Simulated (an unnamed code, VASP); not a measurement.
# Cross-check of PtS2 between VASP and the unnamed code

Wanted: the spread between two codes on one cell, functional and k mesh. The cell is generated by rule, not measured, and may not be a known phase. The cell is taken from a series of runs on this material, whose earlier steps may have relaxed, scaled, displaced or heated it; both programs get it as it stands.

Method: plane waves, with VASP 6.6.1 beside it; PBE, in the unnamed code.

The structure was built from a prototype and need not be the compound's stable phase.

**1. The structure**

Symmetry: P4_2/mnm, No. 136, tetragonal system. The conventional cell has a = 5.451 Å, b = 5.451 Å, c = 3.821 Å, α = 90.00°, β = 90.00°, γ = 90.00°. Nearest to Pt lie 6 S at 2.39 to 2.41 Å. S has 3 Pt at 2.39 to 2.41 Å nearest. Farther neighbours and most contacts between anions are not listed.

**2. The unnamed code: zone-centre phonons, PBE**

The unnamed code runs on its default PAW (the set named soft_2) files.

Second derivatives magnify differences that forces hide, and they need a tight electronic threshold.

Input file input.yaml:

```yaml
crystal:
  lattice:
    - [5.4509941254, 0.0, 0.0]
    - [0.0, 5.4509941254, 0.0]
    - [0.0, 0.0, 3.8209341452]
  atoms:
    - { symbol: Pt, position: [0.0, 0.0, 0.0] }
    - { symbol: Pt, position: [0.5, 0.5, 0.5] }
    - { symbol: S, position: [0.309970807, 0.309970807, 0.0] }
    - { symbol: S, position: [0.690029193, 0.690029193, 0.0] }
    - { symbol: S, position: [0.809970807, 0.190029193, 0.5] }
    - { symbol: S, position: [0.190029193, 0.809970807, 0.5] }
kpoints:
  mp_grid: { grid: [6, 6, 8] }
hamiltonian:
  xc: pbe
scf:
  occupations: { method: methfessel_paxton, width: 0.15 }
output:
  eigenvalues: true
phonons:
  method: dfpt
  qmesh: [1, 1, 2]
  temperatures: { t_max: 1000, t_step: 50 }
  qpath:
    path:
      - [[0.0, 0.0, 0.0], [0.0, 0.5, 0.0], [0.5, 0.5, 0.0], [0.0, 0.0, 0.0], [0.0, 0.0, 0.5], [0.0, 0.5, 0.5], [0.5, 0.5, 0.5], [0.0, 0.0, 0.5]]
      - [[0.0, 0.5, 0.0], [0.0, 0.5, 0.5]]
      - [[0.5, 0.5, 0.0], [0.5, 0.5, 0.5]]
    npoints: 10
```

On the command line:

```console
> dft run input.yaml --threads 8 --pin off --max-ram 14336MiB --backend cpu --events-out ev --progress --plain --runs-dir out
```

Numbers of over 12 decimals in the logs are rounded to 6 here.

Log:

```text
Engine: dft, aarch64-unknown-linux-gnu
Pseudopotentials: kind: paw
Pseudopotential: Pt, paw, valence charge 18, recommended cutoff 420 eV (normal), Pt.paw
Pseudopotential: S, paw, valence charge 6, recommended cutoff 420 eV (normal), S.paw
Functional definition: PBE
  parameter kappa = 0.804
  parameter beta = 0.066725
  exchange = pbe_x(kappa = kappa, mu = beta*pi^2/3)
  correlation = pbe_c(beta = beta)
Crystal: 6 atoms, lattice volume = 113.533 Å³
Basis set: ecut = 420 eV, 2217 PW (Γ), exchange–correlation on 80×80×60 points (8 copies of the dense FFT grid, shifted against one another)
Bands: 36, of which v1, the nominal top of the filled ones, is band 30 counted from 1 (29 counted from 0)
Symmetry: 16 space group operations
k-points: 50 of 288
Non-local potential: Pt, projectors of the file, l = 0: 3, l = 1: 2, l = 2: 2, l = 3: 1
Non-local potential: S, projectors of the file, l = 0: 2, l = 1: 2, l = 2: 2
PAW form: soft (Blöchl's): semilocal exchange-correlation on the pseudo side does not see the compensation charge
PAW one-centre angular grid: Pt, 590 points (default); XC on 64 Gauss nodes
PAW one-centre angular grid: S, 110 points (default); XC on 64 Gauss nodes
Initial density: superposition of atomic densities (neutral atoms: chi_scale 0, normalization atom), corrected by the library's trained network
Initial wavefunctions: pseudopotential atomic-orbital guess
Functional: x = pbe(κ = 0.804, μ = 0.219515), c = pbe(β = 0.066725)
SCF iter   1: F=—  HF=-28654.455468 eV  |F-HF|=—  |Δ(HF+E_count)|=         —  Δρ=5.54e-3  dr2=3.38e-2  ethr=1.77e-3  ⟨swp⟩=6.0  Hψ=7249  notcnv=0
preconditioner: auto → Kerker (q_TF=auto, 2.453 Å⁻¹)  [metal: Δε(μ)=0.030 eV  Ē_g=8.277 eV  σ=0.150 eV  W_gap=0.17  n_scr=30 (ndim 8)  ℏωp=23.1 eV  f_vac=0.000  D(μ)=7.09/eV (n_scr^D=68)]
SCF iter   2: F=—  HF=-28654.451800 eV  |F-HF|=—  |Δ(HF+E_count)|=   3.67e-3  S|Δr|=    0.00e0  Δρ=2.78e-3  dr2=9.90e-3  ethr=5.63e-5  ⟨swp⟩=1.4  Hψ=2304  notcnv=0
SCF iter   3: F=—  HF=-28654.450332 eV  |F-HF|=—  |Δ(HF+E_count)|=   1.47e-3  S|Δr|=    0.00e0  Δρ=4.61e-4  dr2=1.62e-4  ethr=1.65e-5  ⟨swp⟩=2.6  Hψ=2799  notcnv=0
SCF iter   4: F=—  HF=-28654.450355 eV  |F-HF|=—  |Δ(HF+E_count)|=   2.32e-5  S|Δr|=    0.00e0  Δρ=1.17e-4  dr2=2.61e-5  ethr=2.71e-7  ⟨swp⟩=2.2  Hψ=2883  notcnv=0
SCF iter   5: F=—  HF=-28654.450361 eV  |F-HF|=—  |Δ(HF+E_count)|=   5.55e-6  S|Δr|=    0.00e0  Δρ=3.38e-5  dr2=2.09e-6  ethr=4.36e-8  ⟨swp⟩=2.3  Hψ=2597  notcnv=0
SCF iter   6: F=—  HF=-28654.450364 eV  |F-HF|=—  |Δ(HF+E_count)|=   2.89e-6  S|Δr|=    0.00e0  Δρ=1.11e-5  dr2=1.99e-7  ethr=3.48e-9  ⟨swp⟩=2.0  Hψ=2739  notcnv=0
SCF iter   7: F=—  HF=-28654.450364 eV  |F-HF|=—  |Δ(HF+E_count)|=   1.74e-7  S|Δr|=    0.00e0  Δρ=2.77e-6  dr2=1.10e-8  ethr=3.32e-10  ⟨swp⟩=2.0  Hψ=2851  notcnv=0
SCF iter   8: F=—  HF=-28654.450364 eV  |F-HF|=—  |Δ(HF+E_count)|=   7.13e-9  S|Δr|=    0.00e0  Δρ=6.23e-7  dr2=5.48e-10  ethr=1.83e-11  ⟨swp⟩=2.0  Hψ=2862  notcnv=0
SCF iter   9: F=—  HF=-28654.450364 eV  |F-HF|=—  |Δ(HF+E_count)|=  4.11e-10  S|Δr|=    0.00e0  Δρ=1.47e-7  dr2=2.45e-11  ethr=1.00e-12  ⟨swp⟩=2.0  Hψ=2753  notcnv=0
SCF iter  10: F=-28654.450364 eV  HF=-28654.450364 eV  |F-HF|=1.46e-11  |Δ(HF+E_count)|=  2.18e-11  S|Δr|=    0.00e0  Δρ=3.41e-8  dr2=1.09e-12  ethr=1.00e-12  ⟨swp⟩=7.4  Hψ=8243  notcnv=0
SCF 1 converged in 10 iterations: F = -28654.450364 eV  dr2 = 1.09e-12
  greatest PAW one-centre occupation: 1.000 electrons in one spin orbital (limit 2), on the Pt atom at site 1 (counted from 0), in its partial waves of l = 0
phonons: the bands overlap, so this run is a metal and interpolates without the dipole-dipole term. If the crystal is really an insulator or semiconductor, its LO-TO splitting is missing
NSCF: frozen V_eff on 50 k-points
NSCF: frozen V_eff on 100 k-points
DFPT response loops at q = (0, 0, 0) (fractional): preconditioner auto → Kerker (q_TF=auto, 2.453 Å⁻¹) (partly filled bands, converged f_vac=0.000); β = 1.00, the filter's whole step (`scf.mixing.beta` (0.50) is not read by the response loops under this deck's `scf.mixing.preconditioner`; to damp them name `kerker` or `kerker_dos`, under which they read `scf.mixing.beta`, and type it under 1.00, their step now; both keys bind the ground state too); Broyden in place of MSR1
NSCF: frozen V_eff on 200 k-points
DFPT response loops at q = (0, 0, -0.5) (fractional): mixed as the last ones told, above
SCF converged after 10 iterations
Stability not checked: this state was not tested for a lower state beside it, because cold or Methfessel-Paxton smearing, or corrected tetrahedra, fill the levels in a way that the test cannot read (fill_not_monotonic; see scf.lower_state_search)
Free energy (F): -28654.450364 eV
Harris-Foulkes:  -28654.450364 eV  (|F-HF|=1.46e-11)
Internal energy: -28654.447980 eV  (E = F + TS)
E sigma→0 (E₀):  -28654.449768 eV
Entropy (-TS):   -0.002384 eV (-0.397 meV/atom)
Fermi energy:    10.089610 eV
--- Per-component energies (eV) ---
  E_band       = -669.714143
  E_kinetic    = 1696.922119
  E_local      = -5720.392963  (includes V_loc(G=0)·N_el)
  E_nonlocal   = 511.457586
  E_hartree    = 2194.929735
  E_xc         = -909.613237
  E_vxc        = -952.414088  (∫ρ·V_xc dr)
  E_paw        = -21307.796370  (= ΣΔE_a)
  E_vpaw       = -595.146665  (= ΣTr[D̂ρ^β])
  E_aug_tail   = 0.000395  (compensation charges beyond the density's cutoff)
  E_ewald      = -5119.955244
  E_smearing   = -0.002384  (= −TS)
  E_closure    = -0.000000  (closes the sum)
  Σ components = -28654.450364   (vs F -28654.450364, Δ=0.00e0)
--- Band table (eV; the first three rows and the last of 50) ---
  k-point 0: bands = [... 26 lower, 8.8003, 9.7020, 9.9471, 9.9471, 10.3332, 12.6829, 12.6829, 12.8956, ... 2 higher]
  k-point 1: bands = [... 26 lower, 9.2762, 9.6518, 9.9455, 9.9455, 10.1106, 12.1579, 12.1579, 12.5222, ... 2 higher]
  k-point 2: bands = [... 26 lower, 9.5150, 9.6391, 9.8907, 9.8907, 9.9790, 11.5188, 11.5188, 11.6361, ... 2 higher]
  k-point 49: bands = [... 26 lower, 9.6864, 9.6864, 9.7711, 9.7711, 11.1804, 11.1804, 11.2333, 11.2333, ... 2 higher]
--- Phonons (Γ-DFPT): 4 representative perturbations + reference (Σ response iterations 12) ---
  ASR residual: 2.038e-5 → 0.000e0 eV/Å²; symmetrization residual: 1.374e-5 eV/Å²
  ASR residual per site (eV/Å²): 2.04e-5 2.04e-5 1.76e-5 1.76e-5 1.76e-5 1.76e-5
  Γ frequencies (cm⁻¹): -158.68 -154.07 -151.42 -151.42 0.00 0.00 0.00 92.85 114.10 114.10 280.32 280.32 323.53 333.33 333.33 338.45 355.62 394.93
--- Phonons (arbitrary-q DFPT): 2 irreducible q on the 1×1×2 mesh ---
  q = [0.0000, 0.0000, 0.0000] (star 1, of the zone-centre solve; hermiticity 1.75e-6, symmetrization 2.50e-13): -158.68 -154.07 -151.42 -151.42 -0.00 -0.00 0.00 92.85 114.10 114.10 280.32 280.32 323.53 333.33 333.33 338.45 355.62 394.93
  q = [0.0000, 0.0000, -0.5000] (star 1, 4 solved perturbations in 330 linear systems a pass and spin channel, the states on 100 of 288 k-point pairs; hermiticity 1.72e-6, symmetrization 2.36e-13): -139.84 -139.84 -134.22 -134.22 80.04 80.04 102.43 102.43 150.60 150.60 279.40 279.40 311.75 311.75 313.93 313.93 381.59 381.59
  sum rule: each row above includes the acoustic sum rule's correction from the zone centre's row sums; it moved no ω² by more than (0.39 cm⁻¹)²
  mesh force constants: q→R imaginary residual 0.00e0; ASR residual 2.038e-5 → 0.000e0 eV/Å²; symmetrization residual 1.776e-14 eV/Å²
  interpolated dispersion: 93 rows × 18 modes
  density of states and harmonic sums: on the 12×12×16 q-mesh, interpolated from the force constants of a 1×1×2 supercell (no non-analytic term)
  largest difference from the sums on the solved wave vectors: F 3.45e-1 eV, S 4.74e-4 and C_V 1.29e-4 eV/K
  zero-point energy: 0.196409 eV/cell   skipped modes (ω ≤ 0): 1011, of them read as no rigid motion or as one in doubt: 1008 (4.000e0 modes/cell left out, lowest -159.65 cm⁻¹)   left out of the sums: 2.22e-1 of the cell's modes: C_V's classical limit lies that fraction below 3 k_B per atom; for a crystal, a wire or a layer, F and S can be off by more, and a phonons.interpolated_qmesh denser along its periods is the remedy for the sampling
```

It took 38 s on 8 threads of Arm Neoverse V2, shared host.

(Part 1 of 3 ends here.)

[Lines on the potential files, build, host, timing and source positions are cut from VASP's logs without a mark.]

[Logs are printed without paths, hosts, clocks, repeated set-up lines and the standing remarks that a program may print on its own settings, such as how far it seeks lower states.]

[Hosts, paths, dates, database ids (printed as entryN), source tags and the programs' standing remarks are cut or masked in the printed files.]

[VASP runs that did not converge can be left out without a line of their own.]
